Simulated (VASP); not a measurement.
Input of a VASP 6.6.1 run:

The input INCAR:

```
PREC = Accurate ; ENCUT = 520
EDIFF = 1E-7 ; ISMEAR = 0
SIGMA = 0.1 ; LREAL = False
LASPH = True ; NELM = 100
ALGO = Fast ; ISIF = 2
LWAVE = False ; LCHARG = False
LDIPOL = True ; IDIPOL = 3
DIPOL = 0.5 0.5 0.478 ; GGA = PE
IVDW = 12 ; NBANDS = 19
```

The input KPOINTS:

```
Automatic mesh
0
Gamma
  9 9 1
```

File POSCAR:

```
BAsCl2
1.0
    3.5021931859      0.0000000000      0.0000000000
   -1.7510965929      3.0329882679      0.0000000000
    0.0000000000      0.0000000000     33.2933333376
B As Cl
1 1 2
Direct
    0.3333333333      0.6666666667      0.4902479256
    0.6666666667      0.3333333333      0.4710164788
    0.3333333333      0.6666666667      0.5445955247
    0.6666666667      0.3333333333      0.4059342237
```

Potentials or basis: VASP PAW PBE potentials, release 64 (B, As, Cl).

Command:

```sh
$ cat potpaw_PBE.64/B/POTCAR potpaw_PBE.64/As/POTCAR potpaw_PBE.64/Cl/POTCAR > POTCAR
$ mpirun -np 1 vasp_std > vasp.out
```

Question: Predict the dispersion energy per atom.

Answer: -0.189 eV.

Question: What does it give for the band gap on the k mesh?

Answer: 1.67 eV, direct.

Question: Estimate the largest force.

Answer: 0.072 eV/Å.

Forces on the atoms (eV/Å):
```
B    0.000  0.000  0.072
As   0.000  0.000 -0.003
Cl   0.000  0.000 -0.057
Cl   0.000  0.000 -0.012
```

As with any semilocal functional, this PBE gap is likely too small.

The PBE+D3(BJ) single point behind this (4 atoms in its input) took 93 s (wall time) on one MPI rank of Intel Xeon 6975P-C (Granite Rapids). The host was shared with other jobs.
